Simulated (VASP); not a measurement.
VASP runs on Cu (fcc) share one base input (PBE GGA, plane waves, VASP's PBE PAW potentials (set 64)) and change the settings named in each case.

POSCAR:
```
Cu
1.0
  0.0000000000   1.7777620000   1.7797720000
  1.7966010000   0.0000000000   1.7797720000
  1.7966010000   1.7777620000   0.0000000000
Cu
1
Direct
  0.0000000000   0.0000000000   0.0000000000
```

**KPOINTS**
```
Automatic mesh
0
Gamma
16 16 16
0 0 0
```

INCAR:
```
# general
SYSTEM  = Cu
PREC    = Accurate
ENCUT   = 400
LREAL   = .FALSE.
LASPH   = .TRUE.

# electronic loop
EDIFF   = 1E-6
NELM    = 100
ALGO    = Normal
LMAXMIX = 4

# smearing
ISMEAR  = 1
SIGMA   = 0.1

# functional
GGA     = PE

# ions
ISIF    = 2

# output
LWAVE   = .FALSE.
LCHARG  = .FALSE.
```

POTCAR, in this order: Cu (PBE.64 set). Program: vasp_std.

```csv
change,E(σ→0) (eV/atom),pressure (GPa)
base run,-3.7123,7.93
"ENCUT = 520, POTCAR Cu_pv (PBE.64 set)",-3.7356,5.96
ENCUT = 520,-3.7113,8.68
ENCUT = 800,-3.7112,8.76
```
 Energies of different potentials or functionals have different zeros.  The base run's pressure lies -0.83 GPa from that at 800 eV (Pulay error).

Left out are runs that ran out of time, are held back, or changed the cell or the kind of run, fixed moments of cells without a moment, rows past the twelfth, gaps on odd meshes, pressures of charged cells and columns that move by less than the noise.

The compound is Cu in the fcc structure. The cell was not relaxed at this level, it is distorted from the ideal structure.
